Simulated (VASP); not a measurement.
Input:

```
Ge62O
1.0
   11.56740     0.00000     0.00000
    0.00000    11.56740     0.00000
    0.00000     0.00000    11.56740
Ge O
62 1
Direct
  0.50000   0.00000   0.00000
  0.62500   0.12500   0.12500
  0.75000   0.25000   0.00000
  0.87500   0.37500   0.12500
  0.75000   0.00000   0.25000
  0.87500   0.12500   0.37500
  0.00000   0.00000   0.00000
  0.12500   0.12500   0.12500
  0.25000   0.25000   0.00000
  0.37500   0.37500   0.12500
  0.50000   0.50000   0.00000
  0.62500   0.62500   0.12500
  0.75000   0.75000   0.00000
  0.87500   0.87500   0.12500
  0.25000   0.00000   0.25000
  0.37500   0.12500   0.37500
  0.49593   0.24953   0.24724
  0.75112   0.49748   0.24692
  0.87500   0.62500   0.37500
  0.50000   0.00000   0.50000
  0.62500   0.12500   0.62500
  0.74974   0.24566   0.49618
  0.87500   0.37500   0.62500
  0.75000   0.00000   0.75000
  0.87500   0.12500   0.87500
  0.00000   0.50000   0.00000
  0.12500   0.62500   0.12500
  0.25000   0.75000   0.00000
  0.37500   0.87500   0.12500
  0.00000   0.25000   0.25000
  0.12500   0.37500   0.37500
  0.25000   0.50000   0.25000
  0.37500   0.62500   0.37500
  0.50000   0.75000   0.25000
  0.62500   0.87500   0.37500
  0.00000   0.00000   0.50000
  0.12500   0.12500   0.62500
  0.25000   0.25000   0.50000
  0.37500   0.37500   0.62500
  0.62500   0.62500   0.62500
  0.75000   0.75000   0.50000
  0.87500   0.87500   0.62500
  0.25000   0.00000   0.75000
  0.37500   0.12500   0.87500
  0.50000   0.25000   0.75000
  0.62500   0.37500   0.87500
  0.75000   0.50000   0.75000
  0.87500   0.62500   0.87500
  0.00000   0.75000   0.25000
  0.12500   0.87500   0.37500
  0.00000   0.50000   0.50000
  0.12500   0.62500   0.62500
  0.25000   0.75000   0.50000
  0.37500   0.87500   0.62500
  0.00000   0.25000   0.75000
  0.12500   0.37500   0.87500
  0.25000   0.50000   0.75000
  0.37500   0.62500   0.87500
  0.50000   0.75000   0.75000
  0.62500   0.87500   0.87500
  0.00000   0.75000   0.75000
  0.12500   0.87500   0.87500
  0.50093   0.49975   0.49876
```

The numbers are results of PBE GGA, VASP's PBE PAW potentials (set 64) (plane waves; VASP 6.6.1), not measurements. Run with PREC = Normal, LREAL = Auto, ISYM = 0, EDIFF = 1E-5, 400 eV cut-off, 1×1×1 Γ-centred mesh, Gaussian smearing of 0.050 eV, potentials Ge O. Starting moments (MAGMOM): 63*0.0317. The cell's moment is fixed (NUPDOWN = 2).

The supercell is sampled at Γ alone, which is coarse: total energies, pressure and levels can be off, energies of defects by several tenths of an eV.

Task: The ions are relaxed. Which structure does the run end with?

Result: 
```
Ge62O
1.0
   11.56740     0.00000     0.00000
    0.00000    11.56740     0.00000
    0.00000     0.00000    11.56740
Ge O
62 1
Direct
  0.49806   0.99888   0.99879
  0.62586   0.12410   0.12405
  0.75180   0.24824   0.99908
  0.87571   0.37423   0.12425
  0.75180   0.99909   0.24812
  0.87567   0.12426   0.37413
  0.99977   0.99971   0.99966
  0.12815   0.12333   0.12325
  0.25254   0.24920   0.99983
  0.38077   0.37230   0.12861
  0.49902   0.50072   0.00150
  0.62742   0.61896   0.12868
  0.75061   0.74722   0.99988
  0.87641   0.87152   0.12341
  0.25252   0.99988   0.24913
  0.38074   0.12862   0.37234
  0.51553   0.25703   0.25705
  0.74210   0.48375   0.25752
  0.87093   0.61886   0.37224
  0.49899   0.00150   0.50073
  0.62742   0.12871   0.61891
  0.74224   0.25747   0.48384
  0.87091   0.37237   0.61888
  0.75062   0.00000   0.74723
  0.87640   0.12350   0.87154
  0.00111   0.50183   0.99881
  0.12996   0.62084   0.12887
  0.24862   0.75115   0.00337
  0.37896   0.87000   0.12875
  0.00084   0.24807   0.24805
  0.12438   0.37322   0.37328
  0.25712   0.49745   0.25880
  0.38655   0.61374   0.39608
  0.50244   0.74297   0.25853
  0.62637   0.87571   0.37323
  0.00109   0.99894   0.50181
  0.12996   0.12892   0.62088
  0.25718   0.25879   0.49750
  0.38671   0.39628   0.61352
  0.60401   0.61408   0.61387
  0.74109   0.74301   0.49723
  0.87100   0.86999   0.62083
  0.24858   0.00337   0.75116
  0.37893   0.12881   0.86990
  0.50246   0.25864   0.74290
  0.62632   0.37327   0.87567
  0.74099   0.49733   0.74292
  0.87097   0.62080   0.86993
  0.99990   0.74719   0.24917
  0.12675   0.87306   0.37470
  0.99815   0.50059   0.50054
  0.12321   0.62646   0.62642
  0.25027   0.74950   0.50268
  0.37313   0.87656   0.62653
  0.99993   0.24927   0.74721
  0.12684   0.37476   0.87296
  0.25037   0.50274   0.74935
  0.37317   0.62654   0.87649
  0.49704   0.74973   0.74967
  0.62520   0.87312   0.87305
  0.99644   0.75106   0.75108
  0.12497   0.87454   0.87456
  0.46974   0.53164   0.53115
``` The cell ends with 2.00 μB, on the first 30 sites 0.01 0.01 0.01 0.01 0.01 0.01 0.03 0.03 0.02 0.03 0.04 0.03 0.02 0.03 0.02 0.03 0.03 0.03 0.03 0.04 0.03 0.03 0.03 0.02 0.03 0.01 0.01 0.01 0.01 0.01 μB.

Task: How much energy does the relaxation gain?

Result: The energy (σ→0) changes by -31.9 meV/atom, in 18 ionic steps.

The cell is a supercell with a defect, built from Ge (diamond): O_Ge-vac_Ge.
